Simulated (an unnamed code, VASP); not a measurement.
# Cross-check of ZrS2 (1T-ZrS2 bilayer, AA) between VASP and the unnamed code, part 2 of 2

Wanted: the spread between two codes on one cell, functional and k mesh. Of the first pair: The structure shown is the start of the unnamed-code relaxation below; VASP solves that cell, so the two are compared at the walk's first step.

VASP 6.6.1 and the unnamed code.

So far: Starting point; the unnamed code: relaxation, PBE with D3(BJ); VASP: single point, PBE with D3(BJ), start cell, pair 1.

## (3) VASP: single point, PBE with D3(BJ), start cell, pair 1 (continued)

Level of this step: PBE with D3(BJ); plane waves and PAW (S, Zr_sv) (VASP).

Numbers of over 12 decimals in the logs are rounded to 6 here.

From OUTCAR (step 3):

```text
ion  position               nearest neighbor table
   1  0.667  0.333  0.189-   5 2.64   5 2.64   5 2.64
   2  0.333  0.667  0.263-   5 2.64   5 2.64   5 2.64
   3  0.667  0.333  0.334-   6 2.64   6 2.64   6 2.64
   4  0.333  0.667  0.408-   6 2.64   6 2.64   6 2.64
   5  0.000  0.000  0.226-   2 2.64   1 2.64   2 2.64   1 2.64   1 2.64   2 2.64
   6  0.000  0.000  0.371-   4 2.64   3 2.64   4 2.64   4 2.64   3 2.64   3 2.64

  LATTYP: Found a hexagonal cell.
 ALAT       =     3.6800000000
 C/A-ratio  =    11.5226133152

 Subroutine GETGRP returns: Found 12 space group operations
 (whereof  6 operations were pure point group operations)

The static configuration has the point symmetry C_3v.
 The point group associated with its full space group is D_3d.

 Found     12 irreducible k-points:

   k-points           NKPTS =     12   k-points in BZ     NKDIM =     12   number of bands    NBANDS=     30

   dimension x,y,z NGX =    24 NGY =   24 NGZ =  280
   dimension x,y,z NGXF=    48 NGYF=   48 NGZF=  560

   ENCUT  =  400.0 eV  29.40 Ry    5.42 a.u.   6.00  6.00 69.15*2*pi/ulx,y,z

   NELECT =      48.0000    total number of electrons

 k-points in reciprocal lattice and weights: Automatic mesh
   0.00000000  0.00000000  0.00000000       0.012
   0.11111111  0.00000000  0.00000000       0.074
   0.22222222  0.00000000  0.00000000       0.074
   0.33333333  0.00000000  0.00000000       0.074
   0.44444444  0.00000000  0.00000000       0.074
   0.11111111  0.11111111  0.00000000       0.074
   0.22222222  0.11111111  0.00000000       0.148
   0.33333333  0.11111111  0.00000000       0.148
   0.44444444  0.11111111  0.00000000       0.074
   0.22222222  0.22222222  0.00000000       0.074
   0.33333333  0.22222222  0.00000000       0.148
   0.33333333  0.33333333  0.00000000       0.025

 dipolmoment           0.000000      0.000000     -0.000006 electrons x Angstroem

 average (electrostatic) potential at core
       1 -93.7536       2 -93.7910       3 -93.7910       4 -93.7536       5 -87.5818
       6 -87.5818

 E-fermi :  -2.9660

 k-point     1 :       0.0000    0.0000    0.0000
  band No.  band energies     occupation
    ...
     20      -3.8798      2.00000
     21      -3.3924      1.99960
     22      -3.3924      1.99960
     23      -3.3245      1.99846
     24      -3.3245      1.99846
     25      -1.7422      0.00000
     26      -1.7422      0.00000
     27      -1.7293      0.00000
     28      -1.7293      0.00000
     29      -1.3405      0.00000
    ...

 k-point     2 :       0.1111    0.0000    0.0000
  band No.  band energies     occupation
    ...
     20      -4.1489      2.00000
     21      -4.0434      2.00000
     22      -3.7386      2.00000
     23      -3.6879      2.00000
     24      -3.6067      1.99999
     25      -1.7374      0.00000
     26      -1.7362      0.00000
     27      -1.3971      0.00000
     28      -1.3891      0.00000
     29      -1.1448      0.00000
    ...

 k-point     3 :       0.2222    0.0000    0.0000
  band No.  band energies     occupation
    ...
     20      -5.2286      2.00000
     21      -4.1383      2.00000
     22      -4.0990      2.00000
     23      -4.0041      2.00000
     24      -3.8262      2.00000
     25      -2.0321      0.00000
     26      -1.9929      0.00000
     27      -0.8506      0.00000
     28      -0.8281      0.00000
     29      -0.7332      0.00000
    ...

 Edisp (eV)   -1.67505

  Total      -5.57769    -5.57768    -8.99955     0.00000     0.00000     0.00000
  in kB     -17.96965   -17.96965   -28.99387     0.00000     0.00000     0.00000
  external pressure =      -21.64 kB  Pullay stress =        0.00 kB

  energy-cutoff  :      400.00
  volume of cell :      497.31
      direct lattice vectors                 reciprocal lattice vectors
     3.680000000  0.000000000  0.000000000     0.271739130  0.156888684  0.000000000
    -1.840000000  3.186973000  0.000000000     0.000000000  0.313777368  0.000000000
     0.000000000  0.000000000 42.403217000     0.000000000  0.000000000  0.023583116

 POSITION                                       TOTAL-FORCE (eV/Angst)
 -----------------------------------------------------------------------------------
      1.84000      1.06232      8.00000        -0.000000     -0.000000      1.356533
     -0.00000      2.12465     11.15080        -0.000000      0.000000     -1.309283
      1.84000      1.06232     14.15080         0.000000     -0.000000      1.309283
     -0.00000      2.12465     17.30161         0.000000     -0.000000     -1.356533
      0.00000      0.00000      9.57540        -0.000000     -0.000000      0.037399
      0.00000      0.00000     15.72621         0.000000     -0.000000     -0.037399
 -----------------------------------------------------------------------------------
    total drift:                                0.000000      0.000000     -0.000101

  FREE ENERGIE OF THE ION-ELECTRON SYSTEM (eV)
  ---------------------------------------------------
  free  energy   TOTEN  =       -44.2052589095 eV

  energy  without entropy=      -44.2052153145  energy(sigma->0) =      -44.20523711

 vacuum level on the upper side and lower side of the slab         3.031         3.031

 total charge
# of ion       s       p       d       tot
------------------------------------------
    1        1.348   2.362   0.000   3.710
    2        1.349   2.360   0.000   3.709
    3        1.349   2.360   0.000   3.709
    4        1.348   2.362   0.000   3.710
    5        2.162   6.008   1.362   9.532
    6        2.162   6.008   1.362   9.532
--------------------------------------------------
tot          9.719  21.460   2.724  33.903

[... 3 further parts left out ...]
```

## (4) Differences

Known differences besides the potentials themselves: the unnamed code cuts the interaction across the vacuum, VASP repeats the sheet with a dipole correction (LDIPOL); the cutoff is 420 eV in the unnamed code and 400 eV in VASP. Total energies have different zeros and are not compared.

Forces (eV/Å; atoms numbered as in POSCAR):

```
atom       unnamed x, y, z          VASP x, y, z
  S1   0.000, 0.000, 1.363   0.000, 0.000, 1.357
  S2  0.000, 0.000, -1.315  0.000, 0.000, -1.309
  S3   0.000, 0.000, 1.315   0.000, 0.000, 1.309
  S4  0.000, 0.000, -1.363  0.000, 0.000, -1.357
 Zr5   0.000, 0.000, 0.038   0.000, 0.000, 0.037
 Zr6  0.000, 0.000, -0.038  0.000, 0.000, -0.037
```

The forces differ by 3.0 meV/Å r.m.s., which is 0.5 % of the r.m.s. force of 0.629 eV/Å (both taken over all components). Where the cell holds vacuum, a pressure given here is an average over it and none of the material.

## (5) the unnamed code: relaxation, PBE with D3(BJ)

This run makes the geometry at which the two programs are then compared.

The structure compared here is the end of the unnamed-code relaxation.

This is the run of step 2 again, met here at its other cell.

## (6) VASP: single point, PBE with D3(BJ), relaxed cell, pair 2

The same cell, functional, mesh and smearing now go to VASP, with its own data sets.

Input file INCAR:

```
SYSTEM = ZrS2
PREC = Accurate
ENCUT = 400
EDIFF = 1E-06
NELM = 120
ISMEAR = -1
SIGMA = 0.05
LREAL = .FALSE.
ALGO = Normal
GGA = PE
IVDW = 12
NBANDS = 30
LASPH = .TRUE.
LORBIT = 11
LWAVE = .FALSE.
LCHARG = .FALSE.
ISIF = 2
LDIPOL = .TRUE.
IDIPOL = 3
DIPOL = 0.5 0.5 0.298
LVHAR = .TRUE.
GGA_COMPAT = .FALSE.
EFERMI = MIDGAP
NELMDL = -8
KPAR = 2
```

Input file POSCAR:

```
ZrS2
1.0
    3.6414856861      0.0000000000      0.0000000000
   -1.8207428431      3.1536191117      0.0000000000
    0.0000000000      0.0000000000     42.4032165264
S Zr
4 2
Direct
    0.6666666667      0.3333333333      0.1961138194
    0.3333333333      0.6666666667      0.2649800134
    0.6666666667      0.3333333333      0.3317107645
    0.3333333333      0.6666666667      0.4005769585
    0.0000000000      0.0000000000      0.2305796971
    0.0000000000      0.0000000000      0.3661110809
```

Input file KPOINTS:

```
Automatic mesh
0
Gamma
9 9 1
0 0 0
```

Potentials, in the order of the species: S and Zr_sv (PBE family, release 64).

On the command line:

```console
$ mpirun -np 2 vasp_std
```

The log of the run:

```text
[... set-up lines as in an earlier step ...]
 entering main loop
       N       E                     dE             d eps       ncg     rms          rms(c)
DAV:   1     0.400394112005E+03    0.40039E+03   -0.18095E+04   880   0.101E+03
DAV:   2     0.778317446284E+01   -0.39261E+03   -0.38436E+03  1038   0.271E+02
DAV:   3    -0.434963740748E+02   -0.51280E+02   -0.50846E+02  1052   0.916E+01
DAV:   4    -0.468726469912E+02   -0.33763E+01   -0.33663E+01  1130   0.214E+01
[...]
DAV:  25    -0.427973630101E+02   -0.35704E-05   -0.78774E-08   408   0.917E-04    0.678E-04
DAV:  26    -0.427973686344E+02   -0.56243E-05   -0.22369E-07   462   0.109E-03    0.666E-04
DAV:  27    -0.427973691189E+02   -0.48455E-06   -0.28531E-08   360   0.566E-04
   1 F= -.44601885E+02 E0= -.44601883E+02  d E =-.396964E-05
```

OUTCAR, selected parts (step 6):

```text
 Edisp (eV)   -1.80452

  Total      -0.04958    -0.04958    -0.05155     0.00000     0.00000     0.00000
  in kB      -0.16314    -0.16314    -0.16960     0.00000     0.00000     0.00000
  external pressure =       -0.17 kB  Pullay stress =        0.00 kB

 POSITION                                       TOTAL-FORCE (eV/Angst)
 -----------------------------------------------------------------------------------
      1.82074      1.05121      8.31586         0.000000      0.000000     -0.008633
     -0.00000      2.10241     11.23600        -0.000000      0.000000      0.008991
      1.82074      1.05121     14.06560         0.000000     -0.000000     -0.008991
     -0.00000      2.10241     16.98575        -0.000000      0.000000      0.008633
      0.00000      0.00000      9.77732        -0.000000     -0.000000      0.002531
      0.00000      0.00000     15.52429         0.000000     -0.000000     -0.002531
 -----------------------------------------------------------------------------------
    total drift:                                0.000000     -0.000000     -0.000250

  FREE ENERGIE OF THE ION-ELECTRON SYSTEM (eV)
  ---------------------------------------------------
  free  energy   TOTEN  =       -44.6018847941 eV

  energy  without entropy=      -44.6018808245  energy(sigma->0) =      -44.60188281

[... 1 part as in an earlier step ...]

[... 2 further parts left out ...]
[key lines of the parts left out:]
E-fermi :  -2.8218
```

## (7) Differences

Compared:

```
              quantity  unnamed  VASP  difference
gap on the k mesh (eV)   1.037  1.035      +0.003
```

The largest component of a force difference here is 10 meV/Å. A gap on the mesh is an upper bound, since the band edges may lie between its points. Where the cell holds vacuum, a pressure given here is an average over it and none of the material.

## (8) Outcome

* r.m.s. force difference (single point, PBE with D3(BJ), start cell, pair 1): 0.48 % of the r.m.s. force
* difference in gap on the k mesh (single point, PBE with D3(BJ), relaxed cell, pair 2): 0.0026 eV

In words: The r.m.s. force difference is 0.48 % of the r.m.s. force (single point, PBE with D3(BJ), start cell, pair 1), within the 3 % picked in this series as the mark of a large difference. Such differences can come from data sets, numerical settings and the points named under the comparisons, not from the functional's error against experiment.

[Lines on the potential files, build, host, timing and source positions are cut from VASP's logs without a mark.]

[Logs are printed without paths, hosts, clocks, repeated set-up lines and the standing remarks that a program may print on its own settings, such as how far it seeks lower states.]

[Hosts, paths, dates, database ids (printed as entryN), source tags and the programs' standing remarks are cut or masked in the printed files.]

[VASP runs that did not converge can be left out without a line of their own.]
